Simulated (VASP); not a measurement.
# Nickel: structure and properties in VASP, part 2 of 4

Aim: relax Nickel with LDA, compute its properties on that cell and hold them against experiment. Left out of this account: 1 further run (phonons: it ended without a result to show). The start is a cell from a database of measured crystal structures.

VASP 6.6.1; LDA, spin-polarised from a ferromagnetic start (one magnetic atom a cell); plane waves and PAW (Ni).

Still holding for the runs below: The cell holds one magnetic atom, so no antiferromagnetic order fits into it. The k-mesh is coarse for a metal.

So far, moment of the cell, from the last line of the log (μB): step 2 (full relaxation (LDA)) 0.508. The relaxed cell has a = 3.418 Å (conventional setting).

**3. Second relaxation**

A relaxation keeps the plane waves of the cell it began with, so it is repeated from the new cell, on a basis made for it. The mesh changes with the cell too.

INCAR reads:

```
SYSTEM = Ni
PREC = Accurate
ENCUT = 400
EDIFF = 1E-06
NELM = 100
ISMEAR = 1
SIGMA = 0.2
LREAL = .FALSE.
ALGO = Normal
GGA = CA
NBANDS = 11
ISPIN = 2
MAGMOM = 1
LMAXMIX = 4
LORBIT = 11
LWAVE = .FALSE.
LCHARG = .FALSE.
KPAR = 2
IBRION = 2
NSW = 60
ISIF = 3
EDIFFG = -0.01
```

POSCAR reads:

```
Ni
1.0
    0.0000000000      1.7088411168      1.7088411168
    1.7088411168      0.0000000000      1.7088411168
    1.7088411168      1.7088411168      0.0000000000
Ni
1
Direct
    0.0000000000      0.0000000000      0.0000000000
```

KPOINTS reads:

```
Automatic mesh
0
Gamma
10 10 10
0 0 0
```

Potentials, in the order of the species: Ni (LDA family, release 64).

The run is started by

```
$ mpirun -np 2 vasp_std
```

The log of the run:

```text
[... set-up lines as in an earlier step ...]
 entering main loop
       N       E                     dE             d eps       ncg     rms          rms(c)
DAV:   1     0.219087618091E+02    0.21909E+02   -0.38909E+03  2202   0.976E+02
DAV:   2    -0.705094970371E+01   -0.28960E+02   -0.27220E+02  2143   0.153E+02
DAV:   3    -0.768950761375E+01   -0.63856E+00   -0.63501E+00  2329   0.267E+01
DAV:   4    -0.769408021141E+01   -0.45726E-02   -0.45714E-02  2331   0.198E+00
DAV:   5    -0.769417271047E+01   -0.92499E-04   -0.92499E-04  2353   0.266E-01    0.111E+01
DAV:   6    -0.688209933441E+01    0.81207E+00   -0.14192E+01  2509   0.553E+01    0.559E+00
DAV:   7    -0.660128353200E+01    0.28082E+00   -0.21433E+00  2473   0.205E+01    0.222E+00
DAV:   8    -0.658045255676E+01    0.20831E-01   -0.19795E-02  2950   0.130E+00    0.102E+00
DAV:   9    -0.657737408815E+01    0.30785E-02   -0.20898E-03  3088   0.377E-01    0.285E-01
DAV:  10    -0.657688161178E+01    0.49248E-03   -0.28018E-04  3046   0.124E-01    0.895E-02
DAV:  11    -0.657680010803E+01    0.81504E-04   -0.10632E-04  2697   0.106E-01    0.250E-02
DAV:  12    -0.657680089931E+01   -0.79128E-06   -0.28192E-06  1615   0.155E-02
   1 F= -.65768009E+01 E0= -.65758289E+01  d E =-.657680E+01  mag=     0.6562
 curvature:   0.00 expect dE= 0.000E+00 dE for cont linesearch  0.000E+00
 trial: gam= 0.00000 g(F)=  0.318E-62 g(S)=  0.478E-03 ort = 0.000E+00 (trialstep = 0.100E+01)
 search vector abs. value=  0.478E-03
 bond charge predicted
       N       E                     dE             d eps       ncg     rms          rms(c)
DAV:   1    -0.658879210297E+01   -0.11992E-01   -0.17224E-01  2455   0.646E+00    0.922E-01
DAV:   2    -0.658019814123E+01    0.85940E-02   -0.15314E-01  2500   0.530E+00    0.466E-01
DAV:   3    -0.657710781350E+01    0.30903E-02   -0.20873E-02  2452   0.209E+00    0.149E-01
DAV:   4    -0.657685826802E+01    0.24955E-03   -0.16146E-04  2367   0.104E-01    0.852E-02
DAV:   5    -0.657682159226E+01    0.36676E-04   -0.54979E-05  2671   0.494E-02    0.159E-02
DAV:   6    -0.657682345066E+01   -0.18584E-05   -0.25077E-06  1447   0.143E-02    0.800E-03
DAV:   7    -0.657682370532E+01   -0.25466E-06   -0.66296E-07  1130   0.110E-02
   2 F= -.65768237E+01 E0= -.65758384E+01  d E =-.228060E-04  mag=     0.6609
 trial-energy change:   -0.000023  1 .order    0.000009   -0.000478    0.000496
 step:   0.5393(harm=  0.4909)  dis= 0.00000  next Energy=    -6.576935 (dE=-0.134E-03)
 bond charge predicted
       N       E                     dE             d eps       ncg     rms          rms(c)
DAV:   1    -0.657950070108E+01   -0.26773E-02   -0.36371E-02  2437   0.295E+00    0.429E-01
DAV:   2    -0.657765348189E+01    0.18472E-02   -0.32250E-02  2488   0.246E+00    0.219E-01
DAV:   3    -0.657700912193E+01    0.64436E-03   -0.43965E-03  2437   0.958E-01    0.673E-02
DAV:   4    -0.657695794259E+01    0.51179E-04   -0.32958E-05  2368   0.484E-02    0.392E-02
DAV:   5    -0.657694963016E+01    0.83124E-05   -0.10769E-05  2628   0.224E-02    0.789E-03
DAV:   6    -0.657695002838E+01   -0.39822E-06   -0.10275E-06  1091   0.839E-03
   3 F= -.65769500E+01 E0= -.65759718E+01  d E =-.149129E-03  mag=     0.6593
 curvature:  -0.24 expect dE=-0.688E-08 dE for cont linesearch -0.688E-08
 trial: gam=-0.00763 g(F)=  0.124E-63 g(S)=  0.283E-07 ort = 0.368E-05 (trialstep = 0.908E+00)
 search vector abs. value=  0.102E-09
 reached required accuracy - stopping structural energy minimisation
```

Elapsed: 4.4 s, on 2 MPI ranks of AMD EPYC 9R45, shared host; peak memory 0.17 GiB.

Parts of OUTCAR (step 3):

```text
  LATTYP: Found a face centered cubic cell.
 ALAT       =     3.4176822336

The static configuration has the point symmetry O_h .

 Found     47 irreducible k-points:

   k-points           NKPTS =     47   k-points in BZ     NKDIM =     47   number of bands    NBANDS=     11

   ENCUT  =  400.0 eV  29.40 Ry    5.42 a.u.   3.94  3.94  3.94*2*pi/ulx,y,z

   NELECT =      10.0000    total number of electrons

 E-fermi :  10.2599

 spin component 1
 k-point     1 :       0.0000    0.0000    0.0000
  band No.  band energies     occupation
    ...
      2       7.6431      1.00000
      3       7.6431      1.00000
      4       7.6431      1.00000
      5       8.9463      1.00000
      6       8.9463      1.00000
      7      34.7061      0.00000
      8      39.1151      0.00000
      9      39.1151      0.00000
     10      39.1151      0.00000
     11      42.3786      0.00000

 k-point     2 :       0.1000    0.0000    0.0000
  band No.  band energies     occupation
    ...
      2       7.5320      1.00000
      3       7.7360      1.00000
      4       7.7360      1.00000
      5       8.9092      1.00000
      6       8.9092      1.00000
      7      33.1742      0.00000
      8      36.2645      0.00000
      9      38.4153      0.00000
     10      38.4153      0.00000
     11      43.4395      0.00000

 k-point     3 :       0.2000    0.0000    0.0000
  band No.  band energies     occupation
    ...
      2       7.3131      1.00000
      3       7.8854      1.00000
      4       7.8854      1.00000
      5       8.9230      1.00000
      6       8.9230      1.00000
      7      28.1528      0.00000
      8      35.3743      0.00000
      9      37.4401      0.00000
     10      37.4401      0.00000
     11      43.4639      0.00000

 k-point     4 :       0.3000    0.0000    0.0000
  band No.  band energies     occupation
    ...
      2       7.3963      1.00000
      3       7.8422      1.00000
      4       7.8422      1.00000
      5       9.2031      1.00000
      6       9.2031      1.00000
      7      23.0582      0.00000
      8      34.4120      0.00000
      9      36.7526      0.00000
     10      36.7526      0.00000
     11      41.6236      0.00000

  Total        0.0004419      0.0004419      0.0004419      0.0000000     -0.0000000     -0.0000000
  in kB        0.0706274      0.0706274      0.0706274      0.0000000     -0.0000000     -0.0000000
  external PRESSURE =       0.0706274 kB  Pullay stress =       0.0000000 kB

  energy-cutoff  :      400.00
  volume of cell :       10.02
      direct lattice vectors                 reciprocal lattice vectors
     0.000000000  1.711397541  1.711397541    -0.292158886  0.292158886  0.292158886
     1.711397541 -0.000000000  1.711397541     0.292158886 -0.292158886  0.292158886
     1.711397541  1.711397541 -0.000000000     0.292158886  0.292158886 -0.292158886

 POSITION                                       TOTAL-FORCE (eV/Angst)
 -----------------------------------------------------------------------------------
      0.00000     -0.00000      0.00000        -0.000000      0.000000      0.000000
 -----------------------------------------------------------------------------------
    total drift:                                0.000000      0.000000      0.000000

  FREE ENERGIE OF THE ION-ELECTRON SYSTEM (eV)
  ---------------------------------------------------
  free  energy   TOTEN  =        -6.5769500284 eV

  energy  without entropy=       -6.5740154406  energy(sigma->0) =       -6.57597183

 total charge
# of ion       s       p       d       tot
------------------------------------------
    1        0.537   0.575   8.362   9.474

 magnetization (x)
# of ion       s       p       d       tot
------------------------------------------
    1       -0.003  -0.017   0.678   0.658

[... 4 parts as in an earlier step ...]

[... 10 further parts left out ...]
```

The steps of the relaxation:

```csv
step,energy less that of the first step (eV),largest force (eV/Å),pressure (GPa),volume (Å³)
1,0.0000,0.0000,0.92,9.98
2,0.0000,0.0000,-0.95,10.06
3,-0.0001,0.0000,0.01,10.02
```

```csv
"conventional cell, symmetrised",before,after,change
a (Å),3.418,3.423,+0.1 %
b (Å),3.418,3.423,+0.1 %
c (Å),3.418,3.423,+0.1 %
volume (Å³/atom),9.98,10.02,+0.4 %
```

Final coordinates:

```
Ni
1.0
     0.00000    1.71140    1.71140
     1.71140    0.00000    1.71140
     1.71140    1.71140    0.00000
Ni
1
Direct
  0.00000 0.00000 0.00000
```

Numbers from this step:

| Quantity | Value |
| --- | --- |
| irreducible k-points | 47 |
| free energy (TOTEN) | -6.577 eV |
| energy at zero smearing | -6.576 eV |
| Fermi energy | 10.26 eV |
| pressure | 0.007063 GPa |
| moment of the cell, from the last line of the log | 0.6593 μB |
| SCF cycles over all ionic steps | 25 |

Spin moment in the PAW sphere by atom:

```csv
atom,spin moment in the PAW sphere (μB)
Ni1,0.658
```

It ends with forces that vanish by symmetry and a pressure of 0.01 GPa.

**4. Single point with fields (LDA)**

A single point on the relaxed cell gives a clean self-consistent state, with density, ELF and potential written out.

INCAR: that of step 3 with these lines changed.

```diff
@@ -16,7 +16,5 @@
 LWAVE = .FALSE.
-LCHARG = .FALSE.
-KPAR = 2
-IBRION = 2
-NSW = 60
-ISIF = 3
-EDIFFG = -0.01
+LCHARG = .TRUE.
+ISIF = 2
+LELF = .TRUE.
+LVHAR = .TRUE.
```

POSCAR reads:

```
Ni
1.0
    0.0000000000      1.7113975412      1.7113975412
    1.7113975412      0.0000000000      1.7113975412
    1.7113975412      1.7113975412      0.0000000000
Ni
1
Direct
    0.0000000000      0.0000000000      0.0000000000
```

KPOINTS is that of step 3.

The run is started by

```
$ mpirun -np 2 vasp_std
```

The log of the run:

```text
[banner, memory and clock lines left out]
running    2 mpi-ranks, on    1 nodes
 distrk:  each k-point on    2 cores,    1 groups
 distr:  one band on    1 cores,    2 groups

 POSCAR found type information on POSCAR Ni
 POSCAR found :  1 types and       1 ions
 LDA part: xc-table for (Slater(with rela. corr.)+CA(PZ))
 , standard interpolation
|                                                                             |
|           W    W    AA    RRRRR   N    N  II  N    N   GGGG   !!!           |
|           W    W   A  A   R    R  NN   N  II  NN   N  G    G  !!!           |
|           W    W  A    A  R    R  N N  N  II  N N  N  G       !!!           |
|           W WW W  AAAAAA  RRRRR   N  N N  II  N  N N  G  GGG   !            |
|           WW  WW  A    A  R   R   N   NN  II  N   NN  G    G                |
|           W    W  A    A  R    R  N    N  II  N    N   GGGG   !!!           |
|                                                                             |
|     The number of bands has been changed from the values supplied in        |
|     The orbitals not found in the WAVECAR file will be initialized with     |
|     random numbers, which is usually adequate. For correlated               |
|     calculations, however, you should redo the groundstate calculation.     |
|     I found NBANDS = 11. Now, NBANDS = 12.                                  |
|                                                                             |

 POSCAR, INCAR and KPOINTS ok, starting setup
 FFT: planning ... GRIDC
 FFT: planning ... GRID_SOFT
 FFT: planning ... GRID
 WAVECAR not read
 entering main loop
       N       E                     dE             d eps       ncg     rms          rms(c)
DAV:   1     0.250459120357E+02    0.25046E+02   -0.38034E+03  2340   0.903E+02
DAV:   2    -0.684970444806E+01   -0.31896E+02   -0.30022E+02  2424   0.154E+02
DAV:   3    -0.768955001194E+01   -0.83985E+00   -0.83414E+00  2576   0.282E+01
DAV:   4    -0.769531264955E+01   -0.57626E-02   -0.57616E-02  2628   0.209E+00
DAV:   5    -0.769541404057E+01   -0.10139E-03   -0.10139E-03  2660   0.262E-01    0.111E+01
DAV:   6    -0.688778685710E+01    0.80763E+00   -0.13707E+01  2892   0.509E+01    0.562E+00
DAV:   7    -0.660144268156E+01    0.28634E+00   -0.20945E+00  2804   0.189E+01    0.220E+00
DAV:   8    -0.658086402960E+01    0.20579E-01   -0.20333E-02  3184   0.121E+00    0.102E+00
DAV:   9    -0.657775600617E+01    0.31080E-02   -0.21279E-03  3420   0.351E-01    0.285E-01
DAV:  10    -0.657726407744E+01    0.49193E-03   -0.27839E-04  3360   0.113E-01    0.904E-02
DAV:  11    -0.657718023842E+01    0.83839E-04   -0.10693E-04  3052   0.982E-02    0.259E-02
DAV:  12    -0.657718119270E+01   -0.95428E-06   -0.27164E-06  1916   0.145E-02
   1 F= -.65771812E+01 E0= -.65762012E+01  d E =-.294004E-02  mag=     0.6585
```

Run time: 3.4 s. Hardware: 2 MPI ranks; peak memory 0.16 GiB.

OUTCAR, selected parts (step 4):

```text
  LATTYP: Found a face centered cubic cell.
 ALAT       =     3.4227950824

The static configuration has the point symmetry O_h .

 Found     47 irreducible k-points:

   k-points           NKPTS =     47   k-points in BZ     NKDIM =     47   number of bands    NBANDS=     12

   ENCUT  =  400.0 eV  29.40 Ry    5.42 a.u.   3.95  3.95  3.95*2*pi/ulx,y,z

   NELECT =      10.0000    total number of electrons

 E-fermi :  10.2599

 spin component 1
 k-point     1 :       0.0000    0.0000    0.0000
  band No.  band energies     occupation
    ...
      2       7.6443      1.00000
      3       7.6443      1.00000
      4       7.6443      1.00000
      5       8.9477      1.00000
      6       8.9477      1.00000
      7      34.7061      0.00000
      8      39.1151      0.00000
      9      39.1151      0.00000
     10      39.1151      0.00000
     11      42.3786      0.00000
    ...

 k-point     2 :       0.1000    0.0000    0.0000
  band No.  band energies     occupation
    ...
      2       7.5332      1.00000
      3       7.7373      1.00000
      4       7.7373      1.00000
      5       8.9105      1.00000
      6       8.9105      1.00000
      7      33.1741      0.00000
      8      36.2645      0.00000
      9      38.4153      0.00000
     10      38.4153      0.00000
     11      43.4394      0.00000
    ...

 k-point     3 :       0.2000    0.0000    0.0000
  band No.  band energies     occupation
    ...
      2       7.3142      1.00000
      3       7.8866      1.00000
      4       7.8866      1.00000
      5       8.9243      1.00000
      6       8.9243      1.00000
      7      28.1528      0.00000
      8      35.3743      0.00000
      9      37.4400      0.00000
     10      37.4400      0.00000
     11      43.4639      0.00000
    ...

 k-point     4 :       0.3000    0.0000    0.0000
  band No.  band energies     occupation
    ...
      2       7.3971      1.00000
      3       7.8434      1.00000
      4       7.8434      1.00000
      5       9.2041      1.00000
      6       9.2041      1.00000
      7      23.0582      0.00000
      8      34.4119      0.00000
      9      36.7517      0.00000
     10      36.7517      0.00000
     11      41.6227      0.00000
    ...

  Total       -0.0134610     -0.0134610     -0.0134610      0.0000000      0.0000000     -0.0000000
  in kB       -2.1513168     -2.1513168     -2.1513168      0.0000000      0.0000000     -0.0000000
  external PRESSURE =      -2.1513168 kB  Pullay stress =       0.0000000 kB

  energy-cutoff  :      400.00
  volume of cell :       10.02
      direct lattice vectors                 reciprocal lattice vectors
     0.000000000  1.711397541  1.711397541    -0.292158887  0.292158887  0.292158887
     1.711397541  0.000000000  1.711397541     0.292158887 -0.292158887  0.292158887
     1.711397541  1.711397541  0.000000000     0.292158887  0.292158887 -0.292158887

 POSITION                                       TOTAL-FORCE (eV/Angst)
 -----------------------------------------------------------------------------------
      0.00000      0.00000      0.00000         0.000000      0.000000     -0.000000
 -----------------------------------------------------------------------------------
    total drift:                                0.000000      0.000000      0.000000

  FREE ENERGIE OF THE ION-ELECTRON SYSTEM (eV)
  ---------------------------------------------------
  free  energy   TOTEN  =        -6.5771811927 eV

  energy  without entropy=       -6.5742411548  energy(sigma->0) =       -6.57620118

 magnetization (x)
# of ion       s       p       d       tot
------------------------------------------
    1       -0.003  -0.017   0.677   0.657

[... 5 parts as in an earlier step ...]

[... 9 further parts left out ...]
```

With spin, VASP writes an ELF for each channel.

This step gave:

| Property | Result |
| --- | --- |
| SCF cycles | 12 |
| bands | 12 |
| pressure | -0.2151 GPa |
| moment of the cell, from the last line of the log | 0.6585 μB |

Valence electrons inside each PAW sphere by angular momentum. Sphere charges, by row:

```csv
atom,s (e),p (e),d (e),tot (e)
Ni1,0.537,0.575,8.362,9.474
```

Spin density in the ac plane of the conventional cell at fractional y = 0.000, with atoms of Ni within 0.2 Å of it.

Values in e/Å³, 14 rows by 14 columns, each cell a mean:
```
1.1 0.8 0.3 0.0 0.0 0.0 0.0 0.0 0.0 0.0 0.0 0.1 0.5 0.9
0.5 0.4 0.1 0.0 0.0 0.0 0.0 0.0 0.0 0.0 0.0 0.0 0.2 0.5
0.1 0.1 0.0 0.0 0.0 0.0 0.0 0.0 0.0 0.0 0.0 0.0 0.0 0.1
0.0 0.0 0.0 0.0 0.0 0.0 0.0 0.1 0.0 0.0 0.0 0.0 0.0 0.0
0.0 0.0 0.0 0.0 0.0 0.1 0.3 0.3 0.2 0.1 0.0 0.0 0.0 0.0
0.0 0.0 0.0 0.0 0.1 0.4 0.8 0.9 0.7 0.2 0.0 0.0 0.0 0.0
0.0 0.0 0.0 0.0 0.1 0.5 1.1 1.3 0.9 0.3 0.1 0.0 0.0 0.0
0.0 0.0 0.0 0.0 0.1 0.5 0.9 1.1 0.8 0.3 0.0 0.0 0.0 0.0
0.0 0.0 0.0 0.0 0.0 0.2 0.5 0.5 0.4 0.1 0.0 0.0 0.0 0.0
0.0 0.0 0.0 0.0 0.0 0.0 0.1 0.1 0.1 0.0 0.0 0.0 0.0 0.0
0.1 0.0 0.0 0.0 0.0 0.0 0.0 0.0 0.0 0.0 0.0 0.0 0.0 0.0
0.3 0.2 0.1 0.0 0.0 0.0 0.0 0.0 0.0 0.0 0.0 0.0 0.1 0.3
0.9 0.7 0.2 0.0 0.0 0.0 0.0 0.0 0.0 0.0 0.0 0.1 0.4 0.8
1.3 0.9 0.3 0.1 0.0 0.0 0.0 0.0 0.0 0.0 0.0 0.1 0.5 1.1
```
Columns run along a (3.4 Å), rows up along c (3.4 Å), edges of the conventional cell, whose origin can differ from the input's. Atoms in or near the plane, at fractional coordinates: Ni at (0.00, 0.00), Ni at (0.50, 0.50).

Valence density in the ac plane of the conventional cell at fractional y = 0.000, with atoms of Ni within 0.2 Å of it. It is the smooth field of the valence electrons, not physical close to the nuclei.

Ten even steps from '_' (0 e/Å³) to '@' (13 e/Å³), each cell a mean:
```
%%**::__________________--##
==--..__________________..--
..__________________________
____________________________
__________..::::::__________
__________--**##++::________
________..==%%@@##::________
__________--##%%**::________
__________..--==--..________
______________..____________
____________________________
::::____________________..::
##++::__________________--**
@@##::________________..==%%
```
Columns run along a (3.4 Å), rows up along c (3.4 Å), edges of the conventional cell, whose origin can differ from the input's. Atoms in or near the plane, at fractional coordinates: Ni at (0.00, 0.00), Ni at (0.50, 0.50).

Electrostatic potential energy in the ac plane of the conventional cell at fractional y = 0.000, with atoms of Ni within 0.2 Å of it. With pseudopotentials it is smooth inside the atoms' cores, unlike the true potential.

Values in eV, 14 rows by 14 columns, each cell a mean:
```
-93 -79 -42 -14  -3   1   3   3   2   0  -5 -21 -57 -87
-65 -51 -24  -8  -2   1   1   1   1   0  -3 -12 -35 -57
-24 -18  -9  -3  -1  -2  -3  -3  -2  -1  -2  -5 -12 -21
 -6  -5  -2  -2  -3  -8 -14 -16 -12  -6  -3  -2  -3  -5
  0   0   0  -2  -9 -24 -42 -48 -37 -17  -6  -1   0   0
  2   2   0  -5 -18 -51 -79 -87 -71 -37 -12  -2   1   2
  3   2   0  -6 -24 -65 -93 -98 -87 -48 -16  -3   1   3
  3   2   0  -5 -21 -57 -87 -93 -79 -42 -14  -3   1   3
  1   1   0  -3 -12 -35 -57 -65 -51 -24  -8  -2   1   1
 -3  -2  -1  -2  -5 -12 -21 -24 -18  -9  -3  -1  -2  -3
-16 -12  -6  -3  -2  -3  -5  -6  -5  -2  -2  -3  -8 -14
-48 -37 -17  -6  -1   0   0   0   0   0  -2  -9 -24 -42
-87 -71 -37 -12  -2   1   2   2   2   0  -5 -18 -51 -79
-98 -87 -48 -16  -3   1   3   3   2   0  -6 -24 -65 -93
```
Columns run along a (3.4 Å; values clipped at the 3rd and 97th percentile), rows up along c (3.4 Å), edges of the conventional cell, whose origin can differ from the input's. Atoms in or near the plane, at fractional coordinates: Ni at (0.00, 0.00), Ni at (0.50, 0.50).

In this run the pressure is -0.22 GPa, small enough to go on.

(Continued in part 3 of 4.)

[Lines on the potential files, build, host, timing and source positions are cut from VASP's logs without a mark.]

[Logs are printed without paths, hosts, clocks, repeated set-up lines and the standing remarks that a program may print on its own settings, such as how far it seeks lower states.]

[Hosts, paths, dates, database ids (printed as entryN), source tags and the programs' standing remarks are cut or masked in the printed files.]

[A measured line is paired with the nearest computed mode of its activity, which favours agreement.]

[In band tables of VASP the shares of atoms and orbitals are scaled to a sum of 1 inside the atoms' spheres.]
